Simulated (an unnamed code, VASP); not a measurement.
# GeI2 in two plane-wave programs, part 2 of 2

Wanted: the spread between two codes on one cell, functional and k mesh. The cell is generated by rule, not measured, and may not be a known phase. The cell is taken from a series of runs on this material, whose earlier steps may have relaxed, scaled, displaced or heated it; both programs get it as it stands.

VASP 6.6.1 and the unnamed code.

So far: The starting structure; VASP: relaxation of cell and atoms, PBEsol.

The structure was built from a prototype and need not be the compound's stable phase.

**3. The unnamed code: relaxation of cell and atoms, PBEsol**

Level of this step: the unnamed code beside VASP: Kohn-Sham DFT, plane waves, PBEsol (unnamed code).

The unnamed code runs on its PAW soft_1 files.

The same cell, functional and mesh now go to the unnamed code, which takes its cutoff from its data sets.

File input.yaml:

```yaml
crystal:
  lattice:
    - [0.0, 3.696125659, 3.696125659]
    - [3.696125659, 0.0, 3.696125659]
    - [3.696125659, 3.696125659, 0.0]
  atoms:
    - { symbol: Ge, position: [0.0, 0.0, 0.0] }
    - { symbol: I, position: [0.25, 0.25, 0.25] }
    - { symbol: I, position: [0.75, 0.75, 0.75] }
kpoints:
  mp_grid: { grid: [8, 8, 8] }
hamiltonian:
  xc: pbesol
  pseudopotentials: { kind: paw, paw: { folder: soft_1 }, xc_functional: pbe }
scf:
  occupations: { method: fixed }
output:
  forces: true
  stress: true
  eigenvalues: true
relax:
  adjacent_minimum: "off"
  f_tol: 0.001
  max_steps: 60
  cell: { stress_tol: 0.01 }
```

Command:

```sh
dft run input.yaml --threads 4 --pin off --max-ram 10240MiB --backend cpu --events-out ev --progress --plain --runs-dir out
```

Numbers of over 12 decimals in the logs are rounded to 6 here.

Log:

```text
Engine: dft, aarch64-unknown-linux-gnu
Pseudopotentials: kind: paw
Pseudopotential: Ge, paw, valence charge 14, recommended cutoff 420 eV (normal), soft_1/Ge.paw
Pseudopotential: I, paw, valence charge 17, recommended cutoff 420 eV (normal), soft_1/I.paw
Functional definition: PBEsol
  exchange = pbesol_x
  correlation = pbesol_c
Crystal: 3 atoms, lattice volume = 100.988 Å³
Basis set: ecut = 420 eV, 1989 PW (Γ), exchange–correlation on 72×72×72 points (8 copies of the dense FFT grid, shifted against one another)
Bands: 29, of which v1, the nominal top of the filled ones, is band 24 counted from 1 (23 counted from 0)
Symmetry: 48 space group operations
Space group: Fm-3m (ITA 225), of the structure as read, at distance tolerance 4.7e-5 Å
k-points: 29 of 512
Non-local potential: Ge, projectors of the file, l = 0: 2, l = 1: 2, l = 2: 3, l = 3: 1
Non-local potential: I, projectors of the file, l = 0: 2, l = 1: 2, l = 2: 2, l = 3: 1
PAW form: soft (Blöchl's): semilocal exchange-correlation on the pseudo side does not see the compensation charge
PAW frozen core: Ge, regenerated for the run's functional, and the local potential with it (the file was generated under x = pbe(κ = 0.804, μ = 0.219515), c = pbe(β = 0.066725))
PAW frozen core: I, regenerated for the run's functional, and the local potential with it (the file was generated under x = pbe(κ = 0.804, μ = 0.219515), c = pbe(β = 0.066725))
PAW one-centre angular grid: Ge, 590 points (default); XC on 64 Gauss nodes
PAW one-centre angular grid: I, 590 points (default); XC on 64 Gauss nodes
Initial density: superposition of atomic densities (chi_scale 0.1, normalization cell, long waves kept (reshape's long-wave potential 0.00 eV rms))
Initial wavefunctions: pseudopotential atomic-orbital guess
Functional: x = pbesol(κ = 0.804, μ = 0.123457), c = pbesol(β = 0.046)
SCF iter   1: F=—  HF=-19118.823544 eV  |F-HF|=—  |Δ(HF+E_count)|=         —  Δρ=2.69e-2  dr2=1.27e0  ethr=3.10e-3  ⟨swp⟩=5.0  Hψ=3055  notcnv=0  defer=70
preconditioner: auto → Resta (q_TF=auto, 2.410 Å⁻¹)  ε∞=4.2  [insulator: Δε(μ)=0.135 eV  Ē_g=8.783 eV  n_scr=26 (ndim 8)  ℏωp=15.7 eV  f_vac=0.092  ε∞_Penn≈4.2]
SCF iter   2: F=—  HF=-19118.459817 eV  |F-HF|=—  |Δ(HF+E_count)|=   3.64e-1  Δρ=9.59e-3  dr2=9.25e-2  ethr=2.65e-3  ⟨swp⟩=2.8  Hψ=1595  notcnv=0  defer=74
SCF iter   3: F=—  HF=-19118.435941 eV  |F-HF|=—  |Δ(HF+E_count)|=   2.39e-2  Δρ=4.35e-3  dr2=1.67e-2  ethr=1.93e-4  ⟨swp⟩=2.3  Hψ=1299  notcnv=0  defer=78
SCF iter   4: F=—  HF=-19118.437620 eV  |F-HF|=—  |Δ(HF+E_count)|=   1.68e-3  Δρ=1.43e-3  dr2=2.95e-3  ethr=3.48e-5  ⟨swp⟩=2.8  Hψ=1323  notcnv=0  defer=80
SCF iter   5: F=—  HF=-19118.438566 eV  |F-HF|=—  |Δ(HF+E_count)|=   9.46e-4  Δρ=3.97e-4  dr2=3.46e-4  ethr=6.14e-6  ⟨swp⟩=2.0  Hψ=1285  notcnv=0  defer=80
SCF iter   6: F=—  HF=-19118.438786 eV  |F-HF|=—  |Δ(HF+E_count)|=   2.20e-4  Δρ=1.31e-4  dr2=4.66e-5  ethr=7.21e-7  ⟨swp⟩=2.0  Hψ=1238  notcnv=0  defer=79
SCF iter   7: F=—  HF=-19118.438863 eV  |F-HF|=—  |Δ(HF+E_count)|=   7.77e-5  Δρ=3.93e-5  dr2=3.26e-6  ethr=9.72e-8  ⟨swp⟩=2.0  Hψ=1074  notcnv=0  defer=74
SCF iter   8: F=—  HF=-19118.438876 eV  |F-HF|=—  |Δ(HF+E_count)|=   1.21e-5  Δρ=9.68e-6  dr2=1.22e-7  ethr=6.79e-9  ⟨swp⟩=2.0  Hψ=1218  notcnv=0  defer=77
SCF iter   9: F=-19118.438876 eV  HF=-19118.438876 eV  |F-HF|=2.92e-8  |Δ(HF+E_count)|=   7.54e-7  Δρ=1.90e-6  dr2=5.18e-9  ethr=2.08e-10  ⟨swp⟩=13.8  Hψ=5030  notcnv=0
SCF 1 converged in 9 iterations: F = -19118.438876 eV  dr2 = 5.18e-9
  greatest PAW one-centre occupation: 0.999 electrons in one spin orbital (limit 2), on the I atom at site 2 (counted from 0), in its partial waves of l = 2
relax step   1: F+E_penalty+E_count = -19118.43887635 eV  Δ(F+E_penalty+E_count) = +0.000e0 eV  max|allowed force component| = 1.542e-17 eV/Å  Δτ_max = 0.0000 Å  P = -0.004 GPa  Ω = 100.988 Å³  (9 SCF iters, dr2 threshold 1.00e-7 eV, accepted)
Initial density: handed on by an earlier stage of this run
Initial wavefunctions: pseudopotential atomic-orbital guess (no wavefunctions were taken with the density)
iter 1 solved again at ethr=1.13e-7 eV; its pass at ethr=3.10e-3 eV (dr2=5.41e-5 eV) is discarded
SCF iter   1: F=—  HF=-19118.438876 eV  |F-HF|=—  |Δ(HF+E_count)|=         —  Δρ=2.08e-6  dr2=5.39e-9  ethr=1.13e-7  ⟨swp⟩=3.0  Hψ=5368  notcnv=0  defer=82
eigensolver tolerance schedule: the retry pair's looser diagonalisation over-reported the residual by 10035.52 of it (diagonalisation noise at 0.57 of the residual, at the tolerance the schedule requests for it); recorded, not acted on — ethr = c·dr2/N_el stays at c = 1.0e-1
preconditioner: auto → Resta (q_TF=auto, 2.410 Å⁻¹)  ε∞=4.0  [insulator: Δε(μ)=0.620 eV  Ē_g=9.037 eV  n_scr=26 (ndim 8)  ℏωp=15.7 eV  f_vac=0.100  ε∞_Penn≈4.0]
SCF iter   2: F=—  HF=-19118.438876 eV  |F-HF|=—  |Δ(HF+E_count)|=   7.47e-7  Δρ=1.22e-6  dr2=1.79e-9  ethr=1.12e-11  ⟨swp⟩=3.7  Hψ=2174  notcnv=0  defer=78
SCF iter   3: F=—  HF=-19118.438876 eV  |F-HF|=—  |Δ(HF+E_count)|=   1.14e-8  Δρ=7.23e-7  dr2=6.99e-10  ethr=3.72e-12  ⟨swp⟩=2.4  Hψ=1278  notcnv=0  defer=78
SCF iter   4: F=—  HF=-19118.438876 eV  |F-HF|=—  |Δ(HF+E_count)|=   7.27e-9  Δρ=2.09e-7  dr2=7.03e-11  ethr=1.46e-12  ⟨swp⟩=2.3  Hψ=1221  notcnv=0  defer=78
SCF iter   5: F=—  HF=-19118.438876 eV  |F-HF|=—  |Δ(HF+E_count)|=  4.22e-10  Δρ=1.08e-7  dr2=1.90e-11  ethr=1.00e-12  ⟨swp⟩=2.0  Hψ=1178  notcnv=0  defer=78
SCF iter   6: F=—  HF=-19118.438876 eV  |F-HF|=—  |Δ(HF+E_count)|=  3.64e-11  Δρ=3.37e-8  dr2=2.00e-12  ethr=1.00e-12  ⟨swp⟩=1.9  Hψ=878  notcnv=0  defer=78
SCF iter   7: F=-19118.438876 eV  HF=-19118.438876 eV  |F-HF|=0.00e0  |Δ(HF+E_count)|=  3.64e-12  Δρ=1.36e-8  dr2=1.73e-13  ethr=1.00e-12  ⟨swp⟩=13.7  Hψ=5064  notcnv=0
SCF 2 converged in 7 iterations: F = -19118.438876 eV  dr2 = 1.73e-13
relax step   2: F+E_penalty+E_count = -19118.43887636 eV  Δ(F+E_penalty+E_count) = -7.632e-9 eV  max|allowed force component| = 2.776e-17 eV/Å  Δτ_max = 0.0000 Å  P = -0.003 GPa  Ω = 100.988 Å³  stress off target by 3.48e-3 GPa  SCF on the basis re-selected at this cell (its energy is not comparable with the rows above)  (7 SCF iters)
basis re-selected at this cell: Δ(F+E_penalty+E_count) = -7.632e-9 eV, ΔP = +0.000 GPa vs the last step (what re-selecting the basis moved, of the pressure what is left beyond the Pulay correction that the steps carried, after the strain that the cell walked since its last selection, with what the two solves' SCF thresholds leave and, on support functions, any second-order correction that the steps lacked; it is no m [...]
SCF converged after 7 iterations
Free energy (F): -19118.438876 eV
Harris-Foulkes:  -19118.438876 eV  (|F-HF|=0.00e0)
Internal energy: -19118.438876 eV  (E = F + TS)
E sigma→0 (E₀):  -19118.438876 eV
Fermi energy:    6.947821 eV
--- Per-component energies (eV) ---
  E_band       = -907.661416
  E_kinetic    = 408.884561
  E_local      = -6467.736205  (includes V_loc(G=0)·N_el)
  E_nonlocal   = 445.707216
  E_hartree    = 2960.971064
  E_xc         = -285.827968
  E_vxc        = -286.932724  (∫ρ·V_xc dr)
  E_paw        = -11368.828500  (= ΣΔE_a)
  E_vpaw       = -929.521413  (= ΣTr[D̂ρ^β])
  E_aug_tail   = -0.004940  (compensation charges beyond the density's cutoff)
  E_ewald      = -4813.346314
  E_core_change = 1.742210  (= ΣΔE_core)
  E_smearing   = -0.000000  (= −TS)
  E_closure    = -0.000000  (closes the sum)
  Σ components = -19118.438876   (vs F -19118.438876, Δ=0.00e0)
--- Forces (eV/Å), atoms counted from 1 ---
  atom   1  Ge    -0.00000000     0.00000000    -0.00000000
  atom   2  I      0.00000000    -0.00000000    -0.00000000
  atom   3  I      0.00000000     0.00000000     0.00000000
  max |Σ_I F_I| component: 8.33e-17 eV/Å
--- Stress (GPa, compression-positive) ---
       -0.003482      -0.000000       0.000000
       -0.000000      -0.003482      -0.000000
        0.000000       0.000000      -0.003482
  P = ⅓ Tr σ = -0.0035 GPa (-0.035 kbar)
--- Band table (eV; the first three rows and the last of 29) ---
  k-point 0: bands = [... 20 lower, 3.7760, 5.0150, 5.0150, 5.0150, 8.0244, 8.0244, 8.0244, 11.9859, ... 1 higher]
  k-point 1: bands = [... 20 lower, 3.7428, 4.9612, 4.9612, 5.4889, 8.0542, 8.1277, 8.1277, 12.3237, ... 1 higher]
  k-point 2: bands = [... 20 lower, 3.6842, 4.7975, 4.7975, 6.0049, 8.4728, 8.4728, 8.5391, 13.1480, ... 1 higher]
  k-point 28: bands = [... 20 lower, 3.9089, 4.8365, 6.5994, 6.7341, 8.9527, 9.4303, 9.4303, 12.9932, ... 1 higher]
--- Relaxed structure (1 steps of the walk, 1 accepted, 1 SCFs on fresh bases) ---
  F+E_penalty+E_count = -19118.43887636 eV   max|allowed force component| = 2.776e-17 eV/Å   (the final SCF, on the basis selected at the relaxed cell)
  cell:  # Å, volume = 100.9881 Å³
    - [0.0, 3.696125659, 3.696125659]
    - [3.696125659, 0.0, 3.696125659]
    - [3.696125659, 3.696125659, 0.0]
  atoms:
    - { symbol: Ge, position: [0.0, 0.0, 0.0] }
    - { symbol: I, position: [0.25, 0.25, 0.25] }
    - { symbol: I, position: [0.75, 0.75, 0.75] }
```

Elapsed: 3 s, on 4 threads of Arm Neoverse V2, shared host; peak memory 0.43 GiB.

The column dr2 measures how far the density is from self-consistency, as an energy; F and HF (Harris–Foulkes) agree once it is small.

**4. Differences**

Known differences besides the potentials themselves: fixed occupations in the unnamed code, narrow Gaussian smearing in VASP; the data sets hold 48 valence electrons in the unnamed code (on its PAW soft_1 files) and 28 in VASP; the cutoff is 420 eV in the unnamed code and 600 eV in VASP; the unnamed code makes its cores anew for this functional, VASP keeps those of its PBE data sets; the unnamed code adds a Pulay correction to the stress that steers its cell, VASP none. Total energies have different zeros and are not compared.

The two programs side by side:

| quantity | unnamed code | VASP | difference |
| --- | --- | --- | --- |
| volume (Å³) | 100.99 | 101.04 | -0.05 % |
| edge a after relaxation, in the typed setting (Å) | 5.227 | 5.228 | -0.02 % |

**5. Results**

```yaml
difference_in_volume_relaxation_of_cell_and_atoms_pbesol: -0.052 %
```

The difference in volume is -0.052 % (relaxation of cell and atoms, PBEsol), within the 1.2 % picked in this series as the mark of a large difference, as far as the stopping tolerances let one tell. The data sets hold unlike numbers of valence electrons (48 in the unnamed code and 28 in VASP), so part of the differences may come from the potentials. Such differences can come from data sets, numerical settings and the points named under the comparisons, not from the functional's error against experiment.

[Lines on the potential files, build, host, timing and source positions are cut from VASP's logs without a mark.]

[Logs are printed without paths, hosts, clocks, repeated set-up lines and the standing remarks that a program may print on its own settings, such as how far it seeks lower states.]

[Hosts, paths, dates, database ids (printed as entryN), source tags and the programs' standing remarks are cut or masked in the printed files.]

[VASP runs that did not converge can be left out without a line of their own.]
